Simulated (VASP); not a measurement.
Consider the following.

```
TlBr
1.0
    3.99000     0.00000     0.00000
    0.00000     3.99000     0.00000
    0.00000     0.00000     3.99000
Tl Br
1 1
Direct
  0.00000   0.00000   0.00000
  0.50000   0.50000   0.50000
```

The numbers are results of MS2 meta-GGA, VASP's PBE PAW potentials (set 64) (plane waves; VASP 6.6.1), not measurements. Run with 520 eV cut-off, 6×6×6 Γ-centred mesh, Gaussian smearing of 0.050 eV, potentials Tl_d Br.

Q: The ions, cell shape and volume are relaxed. What does this cell relax into?

A: 
```
TlBr
1.0
    3.96431     0.00000     0.00000
    0.00000     3.96431     0.00000
    0.00000     0.00000     3.96431
Tl Br
1 1
Direct
  0.00000   0.00000   0.00000
  0.50000   0.50000   0.50000
```
Space group Pm-3m (221), at a tolerance of 0.03 Å.

Q: How do energy and volume change from the first to the last step?

A: The energy (σ→0) changes by -0.9 meV/atom and the volume by -1.9 %, in 3 ionic steps.

```
step  E(σ→0) (eV)  max force (eV/Å)  pressure (GPa)  volume (Å³)
----  -----------  ----------------  --------------  -----------
1         13.2373             0.000           -0.48        63.52
2         13.2357             0.000           -0.14        62.66
3         13.2355             0.000            0.00        62.30
```

The compound is TlBr in the CsCl type structure. This run relaxes it. Symmetry was kept, so distortions that lower it aren't found.
